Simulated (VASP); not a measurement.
All values below come from PBE GGA, VASP's PBE PAW potentials (set 64) (plane waves; VASP).

The input files of a VASP run:

POSCAR:
```
TlBr(110) slab
1
    5.7256770685     0.0000000000     0.0000000000
    0.0000000000     4.0486651637     0.0000000000
    0.0000000000     0.0000000000    26.6718998651
Tl Br
4 4
Direct
  0.2500000000   0.0000000000   0.3389970000
  0.7500000000   0.0000000000   0.4463320000
  0.2500000000   0.0000000000   0.5536680000
  0.7500000000   0.0000000000   0.6610030000
  0.7500000000   0.5000000000   0.3389970000
  0.2500000000   0.5000000000   0.4463320000
  0.7500000000   0.5000000000   0.5536680000
  0.2500000000   0.5000000000   0.6610030000
```

File KPOINTS:
```
Automatic
0
G
4 5 1
0 0 0
```

### INCAR
```
! general
SYSTEM  = TlBr(110) slab
PREC    = Normal
ENCUT   = 400
LREAL   = .FALSE.   ! projection in real space or not
LASPH   = .TRUE.

! electronic loop
EDIFF   = 1E-5   ! SCF stop (eV)
NELM    = 100   ! most electronic steps
NELMIN  = 4
ALGO    = Normal
LMAXMIX = 4   ! l cut-off of mixed one-centre charges

! smearing
ISMEAR  = 0
SIGMA   = 0.05

! functional
GGA     = PE

! ions
IBRION  = 2   ! conjugate gradients
NSW     = 50
ISIF    = 2
EDIFFG  = -0.03   ! ionic stop

! output
LWAVE   = .TRUE.
LCHARG  = .FALSE.

! other
LDIPOL  = .TRUE.
IDIPOL  = 3
DIPOL   = 0.5 0.5 0.5
```

POTCAR, in this order: Tl_d Br (PBE.64 set). Program: vasp_std.

Output

### OSZICAR
```
...
DAV:  10    -0.218401707137E+02    0.40888E-04   -0.15083E-02  1040   0.368E-01    0.129E-01
DAV:  11    -0.218399137715E+02    0.25694E-03   -0.24294E-03   992   0.182E-01    0.389E-02
DAV:  12    -0.218401086770E+02   -0.19491E-03   -0.31311E-04   960   0.606E-02    0.220E-02
DAV:  13    -0.218404501115E+02   -0.34143E-03   -0.96563E-05   768   0.273E-02    0.145E-02
DAV:  14    -0.218409254782E+02   -0.47537E-03   -0.67214E-05   688   0.242E-02    0.616E-03
DAV:  15    -0.218411115611E+02   -0.18608E-03   -0.23016E-05   704   0.124E-02    0.424E-03
DAV:  16    -0.218412236030E+02   -0.11204E-03   -0.11518E-05   632   0.726E-03    0.194E-03
DAV:  17    -0.218412962587E+02   -0.72656E-04   -0.66323E-06   616   0.519E-03    0.135E-03
DAV:  18    -0.218413354768E+02   -0.39218E-04   -0.32373E-06   560   0.332E-03    0.894E-04
DAV:  19    -0.218413556507E+02   -0.20174E-04   -0.12489E-06   576   0.261E-03    0.670E-04
DAV:  20    -0.218413738442E+02   -0.18193E-04   -0.93155E-07   560   0.185E-03    0.487E-04
DAV:  21    -0.218413776985E+02   -0.38544E-05   -0.23641E-07   568   0.913E-04
   1 F= -.21841378E+02 E0= -.21841378E+02  d E =-.218414E+02
       N       E                     dE             d eps       ncg     rms          rms(c)
DAV:   1    -0.218451704423E+02   -0.37966E-02   -0.12812E+00   880   0.416E+00    0.191E-01
DAV:   2    -0.218471826624E+02   -0.20122E-02   -0.21015E-02   904   0.708E-01    0.603E-02
DAV:   3    -0.218471722356E+02    0.10427E-04   -0.33528E-04  1048   0.841E-02    0.446E-02
DAV:   4    -0.218471591205E+02    0.13115E-04   -0.42896E-05   824   0.259E-02    0.248E-02
DAV:   5    -0.218471580768E+02    0.10437E-05   -0.13868E-05   688   0.145E-02
   2 F= -.21847158E+02 E0= -.21847158E+02  d E =-.578038E-02
       N       E                     dE             d eps       ncg     rms          rms(c)
DAV:   1    -0.218444275660E+02    0.27316E-02   -0.11542E+01   864   0.125E+01    0.584E-01
DAV:   2    -0.218625088257E+02   -0.18081E-01   -0.18907E-01   928   0.212E+00    0.181E-01
DAV:   3    -0.218624149167E+02    0.93909E-04   -0.30438E-03  1056   0.254E-01    0.133E-01
DAV:   4    -0.218622977728E+02    0.11714E-03   -0.38731E-04   952   0.781E-02    0.744E-02
DAV:   5    -0.218622898126E+02    0.79603E-05   -0.12835E-04   808   0.421E-02    0.169E-02
DAV:   6    -0.218623021964E+02   -0.12384E-04   -0.22259E-05   696   0.170E-02    0.839E-03
DAV:   7    -0.218623086404E+02   -0.64440E-05   -0.20089E-06   584   0.527E-03
   3 F= -.21862309E+02 E0= -.21862309E+02  d E =-.209309E-01
       N       E                     dE             d eps       ncg     rms          rms(c)
DAV:   1    -0.218106817587E+02    0.51620E-01   -0.46287E+01   864   0.251E+01    0.121E+00
DAV:   2    -0.218831099608E+02   -0.72428E-01   -0.75937E-01   928   0.425E+00    0.379E-01
DAV:   3    -0.218827421123E+02    0.36785E-03   -0.12413E-02  1072   0.516E-01    0.276E-01
DAV:   4    -0.218822537369E+02    0.48838E-03   -0.15678E-03   960   0.162E-01    0.154E-01
DAV:   5    -0.218822118672E+02    0.41870E-04   -0.53116E-04   928   0.941E-02    0.370E-02
DAV:   6    -0.218822564742E+02   -0.44607E-04   -0.88873E-05   784   0.361E-02    0.158E-02
DAV:   7    -0.218822795749E+02   -0.23101E-04   -0.47115E-06   592   0.903E-03    0.101E-02
DAV:   8    -0.218823050177E+02   -0.25443E-04   -0.46155E-06   576   0.711E-03    0.346E-03
DAV:   9    -0.218823222201E+02   -0.17202E-04   -0.27414E-06   576   0.453E-03    0.183E-03
DAV:  10    -0.218823321009E+02   -0.98808E-05   -0.92804E-07   568   0.253E-03
   4 F= -.21882332E+02 E0= -.21882332E+02  d E =-.409544E-01
       N       E                     dE             d eps       ncg     rms          rms(c)
DAV:   1    -0.215818693559E+02    0.30045E+00   -0.18710E+02   864   0.509E+01    0.282E+00
DAV:   2    -0.218733781241E+02   -0.29151E+00   -0.30834E+00   944   0.848E+00    0.862E-01
DAV:   3    -0.218715151451E+02    0.18630E-02   -0.51290E-02  1072   0.110E+00    0.610E-01
DAV:   4    -0.218693117853E+02    0.22034E-02   -0.68637E-03   952   0.426E-01    0.336E-01
DAV:   5    -0.218691157363E+02    0.19605E-03   -0.21894E-03   960   0.308E-01    0.887E-02
DAV:   6    -0.218692612732E+02   -0.14554E-03   -0.32485E-04   952   0.985E-02    0.257E-02
DAV:   7    -0.218693502801E+02   -0.89007E-04   -0.25359E-05   688   0.225E-02    0.137E-02
DAV:   8    -0.218694166184E+02   -0.66338E-04   -0.13777E-05   656   0.127E-02    0.649E-03
DAV:   9    -0.218694642498E+02   -0.47631E-04   -0.85699E-06   640   0.773E-03    0.266E-03
DAV:  10    -0.218694973945E+02   -0.33145E-04   -0.37602E-06   584   0.547E-03    0.114E-03
DAV:  11    -0.218695166701E+02   -0.19276E-04   -0.24744E-06   568   0.407E-03    0.660E-04
DAV:  12    -0.218695309453E+02   -0.14275E-04   -0.19928E-06   584   0.416E-03    0.555E-04
DAV:  13    -0.218695364425E+02   -0.54973E-05   -0.86879E-07   568   0.202E-03
   5 F= -.21869536E+02 E0= -.21869536E+02  d E =-.281587E-01
       N       E                     dE             d eps       ncg     rms          rms(c)
DAV:   1    -0.217471203699E+02    0.12241E+00   -0.88952E+01   864   0.353E+01    0.165E+00
DAV:   2    -0.218890651020E+02   -0.14194E+00   -0.14910E+00   920   0.595E+00    0.559E-01
DAV:   3    -0.218877931716E+02    0.12719E-02   -0.23909E-02  1080   0.809E-01    0.408E-01
DAV:   4    -0.218866491486E+02    0.11440E-02   -0.43758E-03   952   0.342E-01    0.209E-01
DAV:   5    -0.218866042606E+02    0.44888E-04   -0.10791E-03   960   0.158E-01    0.577E-02
DAV:   6    -0.218866213306E+02   -0.17070E-04   -0.87332E-05   912   0.518E-02    0.255E-02
DAV:   7    -0.218866316829E+02   -0.10352E-04   -0.24083E-05   640   0.173E-02    0.176E-02
DAV:   8    -0.218866453963E+02   -0.13713E-04   -0.10741E-05   568   0.125E-02    0.485E-03
DAV:   9    -0.218866586153E+02   -0.13219E-04   -0.27273E-06   544   0.611E-03    0.480E-03
DAV:  10    -0.218866640113E+02   -0.53960E-05   -0.44921E-07   560   0.243E-03
   6 F= -.21886664E+02 E0= -.21886664E+02  d E =-.452863E-01
       N       E                     dE             d eps       ncg     rms          rms(c)
DAV:   1    -0.218863082659E+02    0.35035E-03   -0.27125E-01   872   0.192E+00    0.908E-02
DAV:   2    -0.218867397661E+02   -0.43150E-03   -0.45040E-03   928   0.329E-01    0.288E-02
DAV:   3    -0.218867380604E+02    0.17056E-05   -0.73847E-05  1040   0.413E-02    0.213E-02
DAV:   4    -0.218867364489E+02    0.16115E-05   -0.96371E-06   584   0.152E-02
   7 F= -.21886736E+02 E0= -.21886736E+02  d E =-.453588E-01
       N       E                     dE             d eps       ncg     rms          rms(c)
DAV:   1    -0.218849603521E+02    0.17777E-02   -0.35010E+00   864   0.616E+00    0.304E-01
DAV:   2    -0.218896851391E+02   -0.47248E-02   -0.51810E-02   944   0.105E+00    0.104E-01
DAV:   3    -0.218896265823E+02    0.58557E-04   -0.10804E-03  1048   0.151E-01    0.794E-02
DAV:   4    -0.218895744760E+02    0.52106E-04   -0.93772E-05   896   0.495E-02    0.483E-02
DAV:   5    -0.218895450593E+02    0.29417E-04   -0.10178E-04   736   0.619E-02    0.136E-02
DAV:   6    -0.218895486762E+02   -0.36168E-05   -0.39896E-05   776   0.208E-02
   8 F= -.21889549E+02 E0= -.21889549E+02  d E =-.281223E-02
       N       E                     dE             d eps       ncg     rms          rms(c)
DAV:   1    -0.218848784700E+02    0.46666E-02   -0.42916E+00   872   0.663E+00    0.342E-01
DAV:   2    -0.218906901542E+02   -0.58117E-02   -0.63912E-02   960   0.114E+00    0.115E-01
DAV:   3    -0.218906141426E+02    0.76012E-04   -0.13425E-03  1064   0.162E-01    0.880E-02
DAV:   4    -0.218905468780E+02    0.67265E-04   -0.11755E-04   904   0.512E-02    0.532E-02
DAV:   5    -0.218905082701E+02    0.38608E-04   -0.13042E-04   776   0.628E-02    0.149E-02
DAV:   6    -0.218905133595E+02   -0.50893E-05   -0.49987E-05   760   0.225E-02
   9 F= -.21890513E+02 E0= -.21890513E+02  d E =-.377691E-02
```

**OUTCAR**
```
------------------------ aborting loop because EDIFF is reached ----------------------------------------
  FORCE on cell =-STRESS in cart. coord.  units (eV):
  Direction    XX          YY          ZZ          XY          YZ          ZX
  --------------------------------------------------------------------------------------
  Total       -1.1873812     -0.2710164     -0.2205513      0.0000000      0.0000000      0.0000000
  in kB       -3.0768624     -0.7022851     -0.5715148      0.0000000      0.0000000      0.0000000
  external PRESSURE =      -1.4502208 kB  Pullay stress =       0.0000000 kB
  volume of cell :      618.29
      direct lattice vectors                 reciprocal lattice vectors
     5.725677068  0.000000000  0.000000000     0.174651834  0.000000000  0.000000000
     0.000000000  4.048665164  0.000000000     0.000000000  0.246994987  0.000000000
     0.000000000  0.000000000 26.671899865     0.000000000  0.000000000  0.037492642
 POSITION                                       TOTAL-FORCE (eV/Angst)
 -----------------------------------------------------------------------------------
      1.43142      0.00000      9.13237         0.000000      0.000000      0.006963
      4.29426      0.00000     11.80040        -0.000000      0.000000      0.008895
      1.43142      0.00000     14.87150         0.000000      0.000000     -0.008895
      4.29426      0.00000     17.53953        -0.000000     -0.000000     -0.006963
      4.29426      2.02433      9.10745        -0.000000      0.000000      0.002992
      1.43142      2.02433     11.79334        -0.000000      0.000000      0.003392
      4.29426      2.02433     14.87856         0.000000      0.000000     -0.003392
      1.43142      2.02433     17.56445        -0.000000      0.000000     -0.002992
 -----------------------------------------------------------------------------------
    total drift:                                0.000000      0.000000     -0.000000
  FREE ENERGIE OF THE ION-ELECTRON SYSTEM (eV)
  ---------------------------------------------------
  free  energy   TOTEN  =       -21.8905133595 eV

  energy  without entropy=      -21.8905133595  energy(sigma->0) =      -21.89051336

 reached required accuracy - stopping structural energy minimisation
```
(Selected blocks of OUTCAR.)

File CONTCAR:
```
TlBr(110) slab
   1.00000000000000
     5.7256770684999996    0.0000000000000000    0.0000000000000000
     0.0000000000000000    4.0486651637000000    0.0000000000000000
     0.0000000000000000    0.0000000000000000   26.6718998650999986
  Tl              Br
     4     4
Direct
     0.2500000000000000    0.0000000000000000    0.3423965653579672
     0.7500000000000000    0.0000000000000000    0.4424282884281930
     0.2500000000000000    0.0000000000000000    0.5575717115718070
     0.7500000000000000    0.0000000000000000    0.6576034346420329
     0.7500000000000000    0.5000000000000000    0.3414621963567349
     0.2500000000000000    0.5000000000000000    0.4421636259068632
     0.7500000000000000    0.5000000000000000    0.5578363740931368
     0.2500000000000000    0.5000000000000000    0.6585378036432652
```

File OUTCAR:
```
 val. band max:       -2.5089683450   @ k =   0.5000   0.0000   0.0000

 cond. band min:      -0.0880068930   @ k =   0.5000   0.0000   0.0000


 Fermi energy:        -2.2426892680

 k-point     1 :       0.0000    0.0000    0.0000
  band No.  band energies     occupation
      1     -15.8390      2.00000
      2     -15.7412      2.00000
      3     -15.3981      2.00000
      4     -15.3967      2.00000
      5     -12.5223      2.00000
      6     -12.5218      2.00000
      7     -12.4687      2.00000
      8     -12.4628      2.00000
      9     -12.4415      2.00000
     10     -12.4413      2.00000
     11     -12.4052      2.00000
     12     -12.4041      2.00000
     13     -12.3939      2.00000
     14     -12.3938      2.00000
     15     -12.3375      2.00000
     16     -12.3163      2.00000
     17     -12.2813      2.00000
     18     -12.2388      2.00000
     19     -12.2310      2.00000
     20     -12.2289      2.00000
     21     -12.2276      2.00000
     22     -12.2273      2.00000
     23     -12.2186      2.00000
     24     -12.2176      2.00000
     25      -7.1501      2.00000
     26      -7.0076      2.00000
     27      -6.9170      2.00000
     28      -6.3667      2.00000
     29      -4.8642      2.00000
     30      -4.5648      2.00000
     31      -4.3845      2.00000
     32      -3.8048      2.00000
     33      -3.5600      2.00000
     34      -3.4333      2.00000
     35      -3.3522      2.00000
     36      -3.2515      2.00000
     37      -3.1433      2.00000
     38      -2.8237      2.00000
     39      -2.8218      2.00000
     40      -2.6814      2.00000
     41       1.1160      0.00000
     42       1.2154      0.00000
     43       1.8684      0.00000
     44       2.5211      0.00000
     45       2.5557      0.00000
     46       2.7957      0.00000
     47       3.1351      0.00000
     48       3.4144      0.00000

 k-point     2 :       0.2500    0.0000    0.0000
  band No.  band energies     occupation
...
```

Unless said otherwise, spin-orbit coupling is left out, though it shifts the bands of the heavy elements here.

The cell is a thin slab with vacuum, built from TlBr (CsCl type): (110) face.
